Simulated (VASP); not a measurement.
# MnPt3: convergence with the PAW data sets and precision settings

Aim: find what the PAW data sets and precision settings change for MnPt3, and what they cost. The series runs use r2SCAN. The PAW data sets tried: minimal 64: Mn Pt; recommended 64: Mn_pv Pt; recommended 54: Mn_pv Pt; semicore 64: Mn_sv Pt_pv; gw 64: Mn_sv_GW Pt_sv_GW. The precision settings tried: PREC = Low; PREC = Medium; PREC = Normal; PREC = Single; PREC = Accurate; LREAL = Auto; ADDGRID = .TRUE.; LASPH = .FALSE.. The start is a cell from a database of measured crystal structures.

Main program and level: VASP 6.6.1; r2SCAN, spin-polarised from a ferromagnetic start (one magnetic atom a cell); plane waves and PAW (Mn, Pt), in the first sound run; inputs show where later runs differ.

### 1. The starting structure

The structure is cubic, space group Pm-3m (No. 221). Conventional cell: a = 3.900 Å, b = 3.900 Å, c = 3.900 Å, α = 90.00°, β = 90.00°, γ = 90.00°. Mn has 12 Pt at 2.76 Å nearest. Nearest to Pt lie 4 Mn at 2.76 Å and 8 Pt at 2.76 Å. Farther neighbours are not listed.

Coordinates:

```
Mn Pt
1.0
     3.90000    0.00000    0.00000
     0.00000    3.90000    0.00000
     0.00000    0.00000    3.90000
Mn Pt
1 3
Cartesian
  0.0000 0.0000 0.0000
  0.0000 1.9500 1.9500
  1.9500 0.0000 1.9500
  1.9500 1.9500 0.0000
```

### 2. PAW data sets: minimal 64: Mn Pt

Data sets differ in which electrons are valence and how hard the partial waves are. r2SCAN adds the kinetic-energy density, costs more than a GGA and is run with LASPH.

Input file INCAR:

```
SYSTEM = MnPt3
PREC = Accurate
ENCUT = 400
EDIFF = 1E-06
NELM = 100
ISMEAR = -1
SIGMA = 0.05
LREAL = .FALSE.
ALGO = Normal
METAGGA = R2SCAN
LASPH = .TRUE.
NBANDS = 29
ISPIN = 2
MAGMOM = 4 0 0 0
LMAXMIX = 4
LORBIT = 11
LWAVE = .FALSE.
LCHARG = .FALSE.
KPAR = 4
ISIF = 2
```

Input file POSCAR:

```
MnPt3
1.0
    3.9000000000      0.0000000000      0.0000000000
    0.0000000000      3.9000000000      0.0000000000
    0.0000000000      0.0000000000      3.9000000000
Mn Pt
1 3
Direct
    0.0000000000      0.0000000000      0.0000000000
    0.0000000000      0.5000000000      0.5000000000
    0.5000000000      0.0000000000      0.5000000000
    0.5000000000      0.5000000000      0.0000000000
```

Input file KPOINTS:

```
Automatic mesh
0
Gamma
6 6 6
0 0 0
```

Potentials, in the order of the species: Mn and Pt (PBE family, release 64).

On the command line:

```sh
$ mpirun -np 4 vasp_std
```

Output:

```text
[banner, memory and clock lines left out]
running    4 mpi-ranks, on    1 nodes
 distrk:  each k-point on    1 cores,    4 groups
 distr:  one band on    1 cores,    1 groups

 POSCAR found type information on POSCAR MnPt
 POSCAR found :  2 types and       4 ions
|                                                                             |
|               ----> ADVICE to this user running VASP <----                  |
|                                                                             |
|     You enforced a specific xc type in the INCAR file but a different       |
|     [... a line on the potential file left out ...]
|     I HOPE YOU KNOW WHAT YOU ARE DOING!                                     |
|                                                                             |

 LDA part: xc-table for (None), standard interpolation
 POSCAR, INCAR and KPOINTS ok, starting setup
 FFT: planning ... GRIDC
 FFT: planning ... GRID_SOFT
 FFT: planning ... GRID
 WAVECAR not read
 entering main loop
       N       E                     dE             d eps       ncg     rms          rms(c)
DAV:   1     0.899866705178E+02    0.89987E+02   -0.14847E+04  2360   0.112E+03
DAV:   2    -0.169035603024E+03   -0.25902E+03   -0.23818E+03  2438   0.287E+02
DAV:   3    -0.182662099386E+03   -0.13626E+02   -0.12803E+02  2723   0.756E+01
DAV:   4    -0.182993068036E+03   -0.33097E+00   -0.32997E+00  2635   0.107E+01
DAV:   5    -0.183006107408E+03   -0.13039E-01   -0.13038E-01  3186   0.231E+00    0.249E+01
DAV:   6    -0.180104513569E+03    0.29016E+01   -0.63994E+01  3164   0.899E+01    0.481E+01
DAV:   7    -0.170833983198E+03    0.92705E+01   -0.25687E+01  2957   0.127E+02    0.156E+01
DAV:   8    -0.171041782134E+03   -0.20780E+00   -0.26253E+00  3381   0.166E+01    0.631E+00
DAV:   9    -0.171331535593E+03   -0.28975E+00   -0.49267E-01  3323   0.107E+01    0.491E+00
DAV:  10    -0.171330878539E+03    0.65705E-03   -0.30867E-02  3458   0.236E+00    0.210E+00
DAV:  11    -0.171340716889E+03   -0.98383E-02   -0.30664E-02  3404   0.297E+00    0.500E-01
DAV:  12    -0.171341597283E+03   -0.88039E-03   -0.44851E-03  3142   0.753E-01    0.310E-01
DAV:  13    -0.171341925435E+03   -0.32815E-03   -0.51189E-04  3358   0.246E-01    0.180E-01
DAV:  14    -0.171341666921E+03    0.25851E-03   -0.18651E-04  3373   0.331E-01    0.690E-02
DAV:  15    -0.171341647103E+03    0.19818E-04   -0.30548E-05  3558   0.813E-02    0.508E-02
DAV:  16    -0.171341612382E+03    0.34722E-04   -0.51567E-05  3245   0.187E-01    0.241E-02
DAV:  17    -0.171341617319E+03   -0.49376E-05   -0.32468E-05  3469   0.125E-01    0.153E-02
DAV:  18    -0.171341617247E+03    0.72072E-07   -0.37525E-06  2406   0.251E-02
   1 F= -.17134162E+03 E0= -.17132812E+03  d E =-.269864E-01  mag=     4.6746
```

It took 29 s on 4 MPI ranks of Intel Xeon 6975P-C (Granite Rapids), shared host; peak memory 0.76 GiB.

Lines that name or quote the potential files are left out of all logs, and their timing lines are given in words.

Parts of OUTCAR (step 2):

```text
ion  position               nearest neighbor table
   1  0.000  0.000  0.000-   2 2.76   3 2.76   4 2.76   2 2.76   3 2.76   2 2.76   4 2.76   2 2.76
                             3 2.76   4 2.76   3 2.76   4 2.76
   2  0.000  0.500  0.500-   1 2.76   3 2.76   4 2.76   1 2.76   4 2.76   1 2.76   3 2.76   1 2.76
                             3 2.76   4 2.76   4 2.76   3 2.76
   3  0.500  0.000  0.500-   1 2.76   2 2.76   4 2.76   1 2.76   4 2.76   2 2.76   4 2.76   4 2.76
                             1 2.76   2 2.76   1 2.76   2 2.76
   4  0.500  0.500  0.000-   1 2.76   2 2.76   3 2.76   2 2.76   3 2.76   1 2.76   3 2.76   3 2.76
                             1 2.76   2 2.76   2 2.76   1 2.76

  LATTYP: Found a simple cubic cell.
 ALAT       =     3.9000000000

 Subroutine GETGRP returns: Found 48 space group operations
 (whereof 48 operations were pure point group operations)

The static configuration has the point symmetry O_h .

 Found     20 irreducible k-points:

   k-points           NKPTS =     20   k-points in BZ     NKDIM =     20   number of bands    NBANDS=     29

   dimension x,y,z NGX =    28 NGY =   28 NGZ =   28
   dimension x,y,z NGXF=    56 NGYF=   56 NGZF=   56

   ENCUT  =  400.0 eV  29.40 Ry    5.42 a.u.   6.36  6.36  6.36*2*pi/ulx,y,z

   NELECT =      37.0000    total number of electrons

 k-points in reciprocal lattice and weights: Automatic mesh
   0.00000000  0.00000000  0.00000000       0.005
   0.16666667  0.00000000  0.00000000       0.028
   0.33333333  0.00000000  0.00000000       0.028
   0.50000000  0.00000000  0.00000000       0.014
   0.16666667  0.16666667  0.00000000       0.056
   0.33333333  0.16666667  0.00000000       0.111
   0.50000000  0.16666667  0.00000000       0.056
   0.33333333  0.33333333  0.00000000       0.056
   0.50000000  0.33333333  0.00000000       0.056
[...]
0.50000000  0.50000000  0.33333333       0.028
   0.50000000  0.50000000  0.50000000       0.005

 average (electrostatic) potential at core
       1 -44.8764       2 -69.7098       3 -69.7098       4 -69.7098

 E-fermi :   9.6280

 spin component 1
 k-point     1 :       0.0000    0.0000    0.0000
  band No.  band energies     occupation
    ...
     13       8.9593      1.00000
     14       8.9593      1.00000
     15       9.0006      1.00000
     16       9.0006      1.00000
     17       9.0006      1.00000
     18       9.6369      0.45586
     19      10.1409      0.00004
     20      10.1409      0.00004
     21      10.1409      0.00004
     22      11.5508      0.00000
    ...

 k-point     2 :       0.1667    0.0000    0.0000
  band No.  band energies     occupation
    ...
     16       8.8397      1.00000
     17       8.9906      1.00000
     18       9.2568      0.99940
     19       9.2568      0.99940
     20       9.3301      0.99742
     21      10.0052      0.00053
     22      10.1418      0.00003
     23      13.1295      0.00000
     24      13.1295      0.00000
     25      18.1699      0.00000
    ...

 k-point     3 :       0.3333    0.0000    0.0000
  band No.  band energies     occupation
    ...
     17       8.2575      1.00000
     18       8.2878      1.00000
     19       8.2878      1.00000
     20       8.8767      1.00000
     21       8.9736      1.00000
     22      10.1435      0.00003
     23      15.4321      0.00000
     24      15.4321      0.00000
     25      17.7984      0.00000
     26      17.8451      0.00000
    ...

 k-point     4 :       0.5000    0.0000    0.0000
  band No.  band energies     occupation
    ...
     17       7.4503      1.00000
     18       7.5939      1.00000
     19       7.9725      1.00000
     20       8.7307      1.00000
     21       8.9662      1.00000
     22      10.1444      0.00003
     23      17.4865      0.00000
     24      17.4865      0.00000
     25      17.5714      0.00000
     26      17.6161      0.00000
    ...

 k-point     5 :       0.1667    0.1667    0.0000
  band No.  band energies     occupation
    ...
     16       8.4220      1.00000
     17       8.7266      1.00000
     18       8.8357      1.00000
     19       9.1005      0.99997
     20       9.1147      0.99997
     21       9.7329      0.10932
     22      11.3758      0.00000
     23      11.8976      0.00000
     24      14.1856      0.00000
     25      17.6755      0.00000
    ...

 k-point     6 :       0.3333    0.1667    0.0000
  band No.  band energies     occupation
    ...
     17       8.2384      1.00000
     18       8.2609      1.00000
     19       8.5395      1.00000
     20       8.7665      1.00000
     21       9.5885      0.68767
     22       9.7175      0.14308
     23      13.4941      0.00000
     24      16.2269      0.00000
     25      16.3617      0.00000
     26      19.1660      0.00000
    ...

  Total        0.7820918      0.7820918      0.7820918      0.0000000      0.0000000      0.0000000
  in kB       21.1239201     21.1239201     21.1239201      0.0000000      0.0000000      0.0000000
  external PRESSURE =      21.1239201 kB  Pullay stress =       0.0000000 kB

  energy-cutoff  :      400.00
  volume of cell :       59.32
      direct lattice vectors                 reciprocal lattice vectors
     3.900000000  0.000000000  0.000000000     0.256410256  0.000000000  0.000000000
     0.000000000  3.900000000  0.000000000     0.000000000  0.256410256  0.000000000
     0.000000000  0.000000000  3.900000000     0.000000000  0.000000000  0.256410256

 POSITION                                       TOTAL-FORCE (eV/Angst)
 -----------------------------------------------------------------------------------
      0.00000      0.00000      0.00000         0.000000      0.000000      0.000000
      0.00000      1.95000      1.95000         0.000000      0.000000      0.000000
      1.95000      0.00000      1.95000         0.000000      0.000000      0.000000
      1.95000      1.95000      0.00000         0.000000      0.000000      0.000000
 -----------------------------------------------------------------------------------
    total drift:                                0.000000      0.000000      0.000000

  FREE ENERGIE OF THE ION-ELECTRON SYSTEM (eV)
  ---------------------------------------------------
  free  energy   TOTEN  =      -171.3416172470 eV

  energy  without entropy=     -171.3146308217  energy(sigma->0) =     -171.32812403

 total charge
# of ion       s       p       d       tot
------------------------------------------
    1        0.289   0.312   4.914   5.515
    2        0.678   0.618   8.065   9.361
    3        0.678   0.618   8.065   9.361
    4        0.678   0.618   8.065   9.361
--------------------------------------------------
tot          2.324   2.166  29.109  33.599

 magnetization (x)
# of ion       s       p       d       tot
------------------------------------------
    1        0.029   0.033   3.968   4.030
    2       -0.023  -0.048   0.255   0.184
    3       -0.023  -0.048   0.255   0.184
    4       -0.023  -0.048   0.255   0.184
--------------------------------------------------
tot         -0.039  -0.113   4.733   4.582

[... 6 further parts left out ...]
```

The cell holds one magnetic atom, so no antiferromagnetic order fits into it. The k-mesh is coarse for a metal. SCAN-type functionals tend to overstate the moments of itinerant magnets. The PAW data sets were made with PBE, which is usual practice but a small mismatch for other functionals. The data set Mn keeps the semicore shell frozen, which is cheaper and a little less accurate.

Numbers from this step:

```yaml
scf_cycles: 18
electrons: 37
bands: 29
irreducible_k_points: 20
symmetry_operations: 48
free_energy_toten: -171.3416 eV
energy_at_zero_smearing: -171.3281 eV
fermi_energy: 9.628 eV
pressure: 2.112 GPa
moment_of_the_cell_from_the_last_line_of_the_log: 4.675 μB
metallic: yes
```

Spin moment in the PAW sphere by atom:

```csv
atom,spin moment in the PAW sphere (μB)
Mn1,4.03
Pt2,0.18
Pt3,0.18
Pt4,0.18
```

The series starts at -42.8320 eV an atom and 2.11 GPa, after 18 cycles in 29 s.

### 3. PAW data sets: recommended 64: Mn pv Pt

This step: r2SCAN, spin-polarised from a ferromagnetic start (one magnetic atom a cell); plane waves and PAW (Mn_pv, Pt) (VASP 6.6.1).

Edit INCAR of step 2 so:

```diff
@@ -11,3 +11,3 @@
 LASPH = .TRUE.
-NBANDS = 29
+NBANDS = 32
 ISPIN = 2
```

POSCAR is that of step 2.

KPOINTS is that of step 2.

Potentials, in the order of the species: Mn_pv and Pt (PBE family, release 64).

On the command line:

```sh
$ mpirun -np 4 vasp_std
```

Output:

```text
[banner, memory and clock lines left out]
running    4 mpi-ranks, on    1 nodes
[...]
[... a notice as in an earlier step ...]

 LDA part: xc-table for (None), standard interpolation
 POSCAR, INCAR and KPOINTS ok, starting setup
[...]
entering main loop
       N       E                     dE             d eps       ncg     rms          rms(c)
DAV:   1     0.173128358162E+03    0.17313E+03   -0.19416E+04  2640   0.121E+03
DAV:   2    -0.170683077352E+03   -0.34381E+03   -0.32293E+03  2800   0.346E+02
DAV:   3    -0.184138877999E+03   -0.13456E+02   -0.13117E+02  2888   0.755E+01
DAV:   4    -0.184301575664E+03   -0.16270E+00   -0.16264E+00  2976   0.828E+00
[...]
DAV:  17    -0.171383710674E+03    0.23944E-05   -0.30065E-06  2656   0.170E-02    0.475E-03
DAV:  18    -0.171383712168E+03   -0.14935E-05   -0.71248E-07  1680   0.782E-03    0.161E-03
DAV:  19    -0.171383711899E+03    0.26857E-06   -0.43741E-08  1576   0.182E-03
   1 F= -.17138371E+03 E0= -.17137010E+03  d E =-.272171E-01  mag=     4.6700
```

Wall time 31 s (4 MPI ranks); peak memory 0.78 GiB; 2 min of CPU time.

From OUTCAR (step 3):

```text
  Total        0.7740686      0.7740686      0.7740686      0.0000000     -0.0000000      0.0000000
  in kB       20.9072173     20.9072173     20.9072173      0.0000000     -0.0000000      0.0000000
  external PRESSURE =      20.9072173 kB  Pullay stress =       0.0000000 kB

  FREE ENERGIE OF THE ION-ELECTRON SYSTEM (eV)
  ---------------------------------------------------
  free  energy   TOTEN  =      -171.3837118993 eV

  energy  without entropy=     -171.3564948110  energy(sigma->0) =     -171.37010336

 magnetization (x)
# of ion       s       p       d       tot
------------------------------------------
    1        0.018   0.033   3.979   4.030
    2       -0.023  -0.048   0.253   0.183
    3       -0.023  -0.048   0.253   0.183
    4       -0.023  -0.048   0.253   0.183
--------------------------------------------------
tot         -0.050  -0.111   4.738   4.578

[... 2 parts as in an earlier step ...]

[... 2 further parts left out ...]
[key lines of the parts left out:]
E-fermi :  10.2582
```

With 43 valence electrons the pressure is 2.09 GPa, -0.02 GPa from the first of the series, after 19 cycles in 31 s.

### 4. PAW data sets: recommended 54: Mn pv Pt

INCAR is that of step 3.

POSCAR is that of step 3.

KPOINTS is that of step 3.

Potentials, in the order of the species: Mn_pv and Pt (PBE family, release 54).

On the command line:

```sh
$ mpirun -np 4 vasp_std
```

Output:

```text
[... set-up lines as in an earlier step ...]
 entering main loop
       N       E                     dE             d eps       ncg     rms          rms(c)
[... 19 cycles as in an earlier step ...]
   1 F= -.17138371E+03 E0= -.17137010E+03  d E =-.272171E-01  mag=     4.6700
```

Wall time 31 s (4 MPI ranks); peak memory 0.77 GiB.

Parts of OUTCAR (step 4):

```text
[... 7 parts as in an earlier step ...]

[... 1 further part left out ...]
[key lines of the parts left out:]
E-fermi :  10.2582
```

With 43 valence electrons the pressure is 2.09 GPa, -0.02 GPa from the first of the series, after 19 cycles in 31 s.

### 5. PAW data sets: semicore 64: Mn sv Pt pv

This step: r2SCAN, spin-polarised from a ferromagnetic start (one magnetic atom a cell); plane waves and PAW (Mn_sv, Pt_pv) (VASP 6.6.1).

Edit INCAR of step 4 so:

```diff
@@ -2,3 +2,3 @@
 PREC = Accurate
-ENCUT = 400
+ENCUT = 510
 EDIFF = 1E-06
@@ -11,3 +11,3 @@
 LASPH = .TRUE.
-NBANDS = 32
+NBANDS = 44
 ISPIN = 2
```

POSCAR is that of step 4.

KPOINTS is that of step 4.

PAW data sets: Mn_sv and Pt_pv (PBE family, release 64).

On the command line:

```sh
$ mpirun -np 4 vasp_std
```

Output:

```text
[... set-up lines as in an earlier step ...]
 entering main loop
       N       E                     dE             d eps       ncg     rms          rms(c)
DAV:   1     0.800186766521E+03    0.80019E+03   -0.39093E+04  3928   0.175E+03
DAV:   2    -0.146966902441E+03   -0.94715E+03   -0.90626E+03  3632   0.611E+02
DAV:   3    -0.197648351596E+03   -0.50681E+02   -0.47702E+02  4532   0.156E+02
DAV:   4    -0.200635246757E+03   -0.29869E+01   -0.29211E+01  6088   0.336E+01
[...]
DAV:  18    -0.171356046799E+03    0.28149E-05   -0.54475E-07  2376   0.699E-03    0.365E-03
DAV:  19    -0.171356044106E+03    0.26935E-05   -0.22390E-07  2404   0.392E-03    0.101E-03
DAV:  20    -0.171356044186E+03   -0.80619E-07   -0.63986E-08  2232   0.256E-03
   1 F= -.17135604E+03 E0= -.17134284E+03  d E =-.264017E-01  mag=     4.6914
```

Elapsed: 59 s, on 4 MPI ranks; peak memory 0.9 GiB; 3.8 min of CPU time.

OUTCAR, selected parts (step 5):

```text
  Total        0.4326018      0.4326018      0.4326018      0.0000000      0.0000000     -0.0000000
  in kB       11.6843652     11.6843652     11.6843652      0.0000000      0.0000000     -0.0000000
  external PRESSURE =      11.6843652 kB  Pullay stress =       0.0000000 kB

 POSITION                                       TOTAL-FORCE (eV/Angst)
 -----------------------------------------------------------------------------------
      0.00000      0.00000      0.00000         0.000000      0.000000      0.000000
      0.00000      1.95000      1.95000         0.000000      0.000000      0.000000
      1.95000      0.00000      1.95000         0.000000      0.000000      0.000000
      1.95000      1.95000      0.00000         0.000000      0.000000      0.000000
 -----------------------------------------------------------------------------------
    total drift:                                0.000000      0.000000     -0.000000

  FREE ENERGIE OF THE ION-ELECTRON SYSTEM (eV)
  ---------------------------------------------------
  free  energy   TOTEN  =      -171.3560441864 eV

  energy  without entropy=     -171.3296424857  energy(sigma->0) =     -171.34284334

 magnetization (x)
# of ion       s       p       d       tot
------------------------------------------
    1        0.021   0.016   3.831   3.867
    2       -0.015  -0.012   0.273   0.247
    3       -0.015  -0.012   0.273   0.247
    4       -0.015  -0.012   0.273   0.247
--------------------------------------------------
tot         -0.023  -0.019   4.650   4.607

[... 3 further parts left out ...]
[key lines of the parts left out:]
E-fermi :  11.4833
```

With 63 valence electrons the pressure is 1.17 GPa, -0.94 GPa from the first of the series, after 20 cycles in 59 s.

(Part 1 of 3 ends here.)

[Lines on the potential files, build, host, timing and source positions are cut from VASP's logs without a mark.]

[Logs are printed without paths, hosts, clocks, repeated set-up lines and the standing remarks that a program may print on its own settings, such as how far it seeks lower states.]

[Hosts, paths, dates, database ids (printed as entryN), source tags and the programs' standing remarks are cut or masked in the printed files.]

[A measured line is paired with the nearest computed mode of its activity, which favours agreement.]

[In band tables of VASP the shares of atoms and orbitals are scaled to a sum of 1 inside the atoms' spheres.]
